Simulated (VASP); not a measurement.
Level of theory: AM05 GGA, VASP's PBE PAW potentials (set 64) (plane waves; VASP).

VASP ran on this input.

### POSCAR
```
Al
1
    0.0000000000     1.9814738911     1.9814738911
    1.9814738911     0.0000000000     1.9814738911
    1.9814738911     1.9814738911     0.0000000000
Al
1
Direct
  0.0000000000   0.0000000000   0.0000000000
```

INCAR:
```
SYSTEM = Al
PREC = Accurate
ENCUT = 520
EDIFF = 1E-7
NELM = 100
ALGO = Normal
LREAL = .FALSE.
LASPH = .TRUE.
ISMEAR = 1
SIGMA = 0.1
GGA = AM
LWAVE = .FALSE.
LCHARG = .FALSE.
ISIF = 2
```

File KPOINTS:
```
Automatic mesh
0
Gamma
16 16 16
0 0 0
```

POTCAR, in this order: Al (PBE.64 set). Program: vasp_std.

Output of the run:

File OSZICAR:
```
       N       E                     dE             d eps       ncg     rms          rms(c)
DAV:   1    -0.165189171589E+01   -0.16519E+01   -0.90609E+02  1520   0.333E+02
DAV:   2    -0.403608580991E+01   -0.23842E+01   -0.22751E+01  1810   0.331E+01
DAV:   3    -0.405606569209E+01   -0.19980E-01   -0.19992E-01  1965   0.371E+00
DAV:   4    -0.405613728211E+01   -0.71590E-04   -0.71591E-04  1890   0.206E-01
DAV:   5    -0.405613763863E+01   -0.35651E-06   -0.35624E-06  1955   0.129E-02    0.160E+00
DAV:   6    -0.403417956754E+01    0.21958E-01   -0.28744E-03  1710   0.389E-01    0.917E-01
DAV:   7    -0.401903914288E+01    0.15140E-01   -0.88195E-03  1755   0.642E-01    0.165E-01
DAV:   8    -0.401902697858E+01    0.12164E-04   -0.26973E-05  1815   0.600E-02    0.374E-02
DAV:   9    -0.401902270033E+01    0.42783E-05   -0.33720E-06  1825   0.131E-02    0.169E-03
DAV:  10    -0.401902252295E+01    0.17738E-06   -0.69460E-09  1755   0.886E-04    0.129E-03
DAV:  11    -0.401902247321E+01    0.49742E-07   -0.68058E-10   990   0.252E-04
   1 F= -.40190225E+01 E0= -.40190876E+01  d E =0.195445E-03
```

**OUTCAR**
```
------------------------ aborting loop because EDIFF is reached ----------------------------------------
  FORCE on cell =-STRESS in cart. coord.  units (eV):
  Direction    XX          YY          ZZ          XY          YZ          ZX
  --------------------------------------------------------------------------------------
  Total        0.3057869      0.3057869      0.3057869      0.0000000     -0.0000000     -0.0000000
  in kB       31.4872269     31.4872269     31.4872269      0.0000000     -0.0000000     -0.0000000
  external PRESSURE =      31.4872269 kB  Pullay stress =       0.0000000 kB
  volume of cell :       15.56
      direct lattice vectors                 reciprocal lattice vectors
     0.000000000  1.981473891  1.981473891    -0.252337415  0.252337415  0.252337415
     1.981473891  0.000000000  1.981473891     0.252337415 -0.252337415  0.252337415
     1.981473891  1.981473891  0.000000000     0.252337415  0.252337415 -0.252337415
 POSITION                                       TOTAL-FORCE (eV/Angst)
 -----------------------------------------------------------------------------------
      0.00000      0.00000      0.00000        -0.000000      0.000000      0.000000
 -----------------------------------------------------------------------------------
    total drift:                               -0.000000      0.000000      0.000000
  FREE ENERGIE OF THE ION-ELECTRON SYSTEM (eV)
  ---------------------------------------------------
  free  energy   TOTEN  =        -4.0190224732 eV

  energy  without entropy=       -4.0192179185  energy(sigma->0) =       -4.01908762
```
(Selected blocks of OUTCAR.)

### OUTCAR
```
 val. band max:        8.5967480358   @ k =  -0.2500   0.5000   0.2500

 cond. band min:       8.7144614971   @ k =   0.4375   0.4375   0.0000


 Fermi energy:         8.6084816614

 k-point     1 :       0.0000    0.0000    0.0000
  band No.  band energies     occupation
      1      -2.9459      2.00000
      2      21.5305      0.00000
      3      21.5305      0.00000
      4      21.5305      0.00000
      5      23.4997      0.00000

 k-point     2 :       0.0625    0.0000    0.0000
  band No.  band energies     occupation
      1      -2.8356      2.00000
      2      19.7719      0.00000
      3      21.2140      0.00000
      4      21.2140      0.00000
      5      23.9949      0.00000

 k-point     3 :       0.1250    0.0000    0.0000
  band No.  band energies     occupation
      1      -2.5053      2.00000
      2      17.1850      0.00000
      3      20.6796      0.00000
      4      20.6796      0.00000
      5      23.9218      0.00000

 k-point     4 :       0.1875    0.0000    0.0000
  band No.  band energies     occupation
      1      -1.9565      2.00000
      2      14.6095      0.00000
      3      20.2268      0.00000
      4      20.2268      0.00000
      5      23.6838      0.00000

 k-point     5 :       0.2500    0.0000    0.0000
  band No.  band energies     occupation
      1      -1.1921      2.00000
      2      12.1500      0.00000
      3      19.9239      0.00000
      4      19.9239      0.00000
      5      23.4914      0.00000

 k-point     6 :       0.3125    0.0000    0.0000
  band No.  band energies     occupation
      1      -0.2156      2.00000
      2       9.8412     -0.00000
      3      19.7897      0.00000
      4      19.7897      0.00000
      5      22.8131      0.00000

 k-point     7 :       0.3750    0.0000    0.0000
  band No.  band energies     occupation
      1       0.9678      2.00000
      2       7.7008      2.00000
      3      19.8295      0.00000
...
```

The crystal is Al in the fcc structure, a metal: the apparent gap between the printed band edges only reflects the finite k-mesh. This cell is one point of a volume scan, at 0.97 of the reference volume.
